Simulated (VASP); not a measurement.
All values below come from optB86b-vdW, VASP's PBE PAW potentials (set 64) (plane waves; VASP 6.6.1).

The input files of a VASP run:

INCAR:
```
# general
SYSTEM   = Mg2Si
PREC     = Accurate
ENCUT    = 520
LREAL    = .FALSE.
LASPH    = .TRUE.

# electronic loop
EDIFF    = 1E-7
NELM     = 100
ALGO     = Normal

# smearing
ISMEAR   = 0
SIGMA    = 0.05

# functional
GGA      = MK
LUSE_VDW = .TRUE.
AGGAC    = 0.0
PARAM1   = 0.1234
PARAM2   = 1.0

# ions
ISIF     = 2

# output
LWAVE    = .FALSE.
LCHARG   = .FALSE.
```

**POSCAR**
```
Mg2Si
4.3895550
  0.0000000000   0.7071068491   0.7071068491
  0.7071068491   0.0000000000   0.7071068491
  0.7071068491   0.7071068491   0.0000000000
Mg Si
2 1
Direct
  0.2500000000   0.2500000000   0.2500000000
  0.7500000000   0.7500000000   0.7500000000
  1.0000000000   0.0000000000   0.0000000000
```

### KPOINTS
```
Automatic mesh
0
Gamma
6 6 6
0 0 0
```

POTCAR, in this order: Mg Si (PBE.64 set). Program: vasp_std.

**Question.** What will the output report for the number of irreducible k-points (NKPTS), largest plane-wave count, number of space-group operations, FFT grid (NGX, NGY, NGZ)?

**Answer.** 
The number of irreducible k-points (NKPTS) is 16, the largest plane-wave count is 1639 and the number of space-group operations is 48. The FFT grid (NGX, NGY, NGZ) comes out as 36 × 36 × 36.

The compound is Mg2Si in the antifluorite structure. This cell is one point of a volume scan, at 0.94 of the reference volume.
